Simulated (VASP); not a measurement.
Method: PBE GGA, VASP's PBE PAW potentials (set 64) (plane waves; VASP).

The input files of a VASP run:

INCAR:
```
SYSTEM  =  Sr
PREC  =  Accurate; ENCUT  =  500; LREAL  =  .FALSE.
LASPH  =  .TRUE.
EDIFF  =  1E-6; NELM  =  100; ALGO  =  Normal
LMAXMIX  =  4
ISMEAR  =  0; SIGMA  =  0.05
GGA  =  PE
IBRION  =  2; NSW  =  40; ISIF  =  3
EDIFFG  =  -0.02
LWAVE  =  .FALSE.; LCHARG  =  .FALSE.
```

File POSCAR:
```
Sr
1
    0.0000000000     3.0092282540     3.0092282540
    3.0092282540     0.0000000000     3.0092282540
    3.0092282540     3.0092282540     0.0000000000
Sr
1
Direct
  0.0000000000   0.0000000000   0.0000000000
```

File KPOINTS:
```
Regular mesh
0
G
8 8 8
0 0 0
```

POTCAR, in this order: Sr_sv (PBE.64 set). Program: vasp_std.

The run wrote:

File OSZICAR:
```
       N       E                     dE             d eps       ncg     rms          rms(c)
DAV:   1     0.366016814085E+02    0.36602E+02   -0.48722E+03   522   0.938E+02
DAV:   2    -0.168078537564E+00   -0.36770E+02   -0.36377E+02   610   0.166E+02
DAV:   3    -0.158733950416E+01   -0.14193E+01   -0.14062E+01   717   0.273E+01
DAV:   4    -0.164156684894E+01   -0.54227E-01   -0.54208E-01   842   0.477E+00
DAV:   5    -0.164222476810E+01   -0.65792E-03   -0.65781E-03   755   0.373E-01    0.110E+01
DAV:   6    -0.164283482091E+01   -0.61005E-03   -0.62411E-03   676   0.110E+00    0.624E+00
DAV:   7    -0.164318414776E+01   -0.34933E-03   -0.11063E-02   583   0.145E+00    0.287E-01
DAV:   8    -0.164317985234E+01    0.42954E-05   -0.18675E-03   788   0.265E-01    0.124E-01
DAV:   9    -0.164319541424E+01   -0.15562E-04   -0.21408E-05   705   0.540E-02    0.367E-02
DAV:  10    -0.164321029440E+01   -0.14880E-04   -0.11816E-05   677   0.364E-02    0.419E-02
DAV:  11    -0.164320950597E+01    0.78842E-06   -0.60683E-07   379   0.827E-03
   1 F= -.16432095E+01 E0= -.16426428E+01  d E =-.164321E+01
```

### OUTCAR
```
------------------------ aborting loop because EDIFF is reached ----------------------------------------
  FORCE on cell =-STRESS in cart. coord.  units (eV):
  Direction    XX          YY          ZZ          XY          YZ          ZX
  --------------------------------------------------------------------------------------
  Total       -0.0014925     -0.0014925     -0.0014925      0.0000000     -0.0000000      0.0000000
  in kB       -0.0438749     -0.0438749     -0.0438749      0.0000000     -0.0000000      0.0000000
  external PRESSURE =      -0.0438749 kB  Pullay stress =       0.0000000 kB
  volume of cell :       54.50
      direct lattice vectors                 reciprocal lattice vectors
     0.000000000  3.009228254  3.009228254    -0.166155558  0.166155558  0.166155558
     3.009228254  0.000000000  3.009228254     0.166155558 -0.166155558  0.166155558
     3.009228254  3.009228254  0.000000000     0.166155558  0.166155558 -0.166155558
 POSITION                                       TOTAL-FORCE (eV/Angst)
 -----------------------------------------------------------------------------------
      0.00000      0.00000      0.00000         0.000000     -0.000000     -0.000000
 -----------------------------------------------------------------------------------
    total drift:                                0.000000      0.000000      0.000000
  FREE ENERGIE OF THE ION-ELECTRON SYSTEM (eV)
  ---------------------------------------------------
  free  energy   TOTEN  =        -1.6432095060 eV

  energy  without entropy=       -1.6420761516  energy(sigma->0) =       -1.64264283

 reached required accuracy - stopping structural energy minimisation
```
(Selected blocks of OUTCAR.)

### OUTCAR
```
 val. band max:        1.5142173296   @ k =  -0.3750   0.3750   0.0000

 cond. band min:       1.6381403396   @ k =  -0.3750   0.2500   0.1250


 Fermi energy:         1.6130334315

 k-point     1 :       0.0000    0.0000    0.0000
  band No.  band energies     occupation
      1     -34.9852      2.00000
      2     -16.8715      2.00000
      3     -16.8715      2.00000
      4     -16.8715      2.00000
      5      -2.0442      2.00000
      6       3.9687      0.00000
      7       3.9687      0.00000
      8       3.9687      0.00000
      9       5.4482      0.00000

 k-point     2 :       0.1250    0.0000    0.0000
  band No.  band energies     occupation
      1     -34.9831      2.00000
      2     -16.9018      2.00000
      3     -16.8755      2.00000
      4     -16.8755      2.00000
      5      -1.7928      2.00000
      6       3.6017      0.00000
      7       4.0765      0.00000
      8       4.0765      0.00000
      9       5.3138      0.00000

 k-point     3 :       0.2500    0.0000    0.0000
  band No.  band energies     occupation
      1     -34.9779      2.00000
      2     -16.9739      2.00000
      3     -16.8853      2.00000
      4     -16.8853      2.00000
      5      -1.0953      2.00000
      6       2.8809      0.00000
      7       4.1206      0.00000
      8       4.1206      0.00000
      9       5.3961      0.00000

 k-point     4 :       0.3750    0.0000    0.0000
  band No.  band energies     occupation
      1     -34.9728      2.00000
      2     -17.0445      2.00000
      3     -16.8951      2.00000
      4     -16.8951      2.00000
      5      -0.1442      2.00000
      6       2.1607      0.00000
      7       3.9141      0.00000
      8       3.9141      0.00000
      9       6.0439      0.00000

 k-point     5 :       0.5000    0.0000    0.0000
  band No.  band energies     occupation
      1     -34.9707      2.00000
      2     -17.0733      2.00000
      3     -16.8991      2.00000
...
```

The compound is Sr in the fcc structure. It was relaxed first. It is a metal: the space between the printed band edges comes from the finite 8×8×8 k-mesh and isn't a band gap.
